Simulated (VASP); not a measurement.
A convergence study with VASP on SrTe (rock salt): one setting is varied, all else stays as given below, so the limit is that of these other settings. The cell's lengths are 1 % over those of the tabulated start and one atom is moved, so it is off equilibrium.

```
SrTe
1.0
    0.00000     3.36330     3.36330
    3.36330     0.00000     3.36330
    3.36330     3.36330     0.00000
Sr Te
1 1
Cartesian
  0.00000   0.00000   0.00000
  3.42390   3.36330   3.36330
```

Computed with PBE GGA, VASP's PBE PAW potentials (set 64) (plane waves; VASP 6.6.1). The tightest run used: 1000 eV cut-off, 8×8×8 Γ-centred mesh, Gaussian smearing of 0.050 eV, potentials Sr_sv Te.

Unless said otherwise, spin-orbit coupling is left out, though it shifts the bands of the heavy elements here. Gaps are read on the run's mesh, which can miss a band edge.

Problem. The settings run are ENCUT = 150; ENCUT = 200; ENCUT = 250; ENCUT = 300; ENCUT = 350; ENCUT = 400; ENCUT = 450; ENCUT = 500; ENCUT = 550; ENCUT = 600; ENCUT = 650; ENCUT = 700; ENCUT = 750; ENCUT = 800; ENCUT = 850; ENCUT = 1000. From which on does the stress (every component) stay within 0.5 GPa of the tightest run?

Solution. From ENCUT = 200 on: it is off by 0.23 there and by no more than 0.5 in any finer run, while ENCUT = 150 is off by 4.14.
| setting | E (eV/atom) | pressure (GPa) | largest force (eV/Å) | gap on the mesh (eV) | plane waves | difference judged (GPa) |
|---|---|---|---|---|---|---|
| ENCUT = 150 | -4.2514 | -4.12 | 0.157 | 1.773 | 332 | 4.14 |
| ENCUT = 200 | -4.1360 | -0.22 | 0.142 | 1.772 | 531 | 0.23 |
| ENCUT = 250 | -4.1316 | -0.17 | 0.143 | 1.772 | 701 | 0.18 |
| ENCUT = 300 | -4.1322 | -0.05 | 0.143 | 1.774 | 934 | 0.06 |
| ENCUT = 350 | -4.1313 | 0.00 | 0.143 | 1.774 | 1158 | 0.02 |
| ENCUT = 400 | -4.1314 | -0.02 | 0.143 | 1.774 | 1411 | 0.03 |
| ENCUT = 450 | -4.1319 | -0.01 | 0.143 | 1.774 | 1676 | 0.03 |
| ENCUT = 500 | -4.1322 | 0.00 | 0.143 | 1.774 | 1964 | 0.01 |
| ENCUT = 550 | -4.1323 | 0.01 | 0.143 | 1.774 | 2252 | 0.00 |
| ENCUT = 600 | -4.1322 | 0.01 | 0.143 | 1.774 | 2637 | 0.00 |
| ENCUT = 650 | -4.1323 | 0.01 | 0.143 | 1.774 | 2884 | 0.01 |
| ENCUT = 700 | -4.1323 | 0.01 | 0.143 | 1.774 | 3250 | 0.00 |
| ENCUT = 750 | -4.1323 | 0.01 | 0.143 | 1.774 | 3582 | 0.00 |
| ENCUT = 800 | -4.1323 | 0.01 | 0.143 | 1.774 | 3944 | 0.00 |
| ENCUT = 850 | -4.1323 | 0.01 | 0.143 | 1.774 | 4314 | 0.00 |
| ENCUT = 1000 | -4.1323 | 0.01 | 0.143 | 1.774 | 5577 | 0.00 |

Left out are rungs that failed or repeat a setting and relaxations that didn't move; long series are thinned to 24 rows.

The compound is SrTe in the rock salt structure. The cell was not relaxed at this level, it is distorted from the ideal structure.
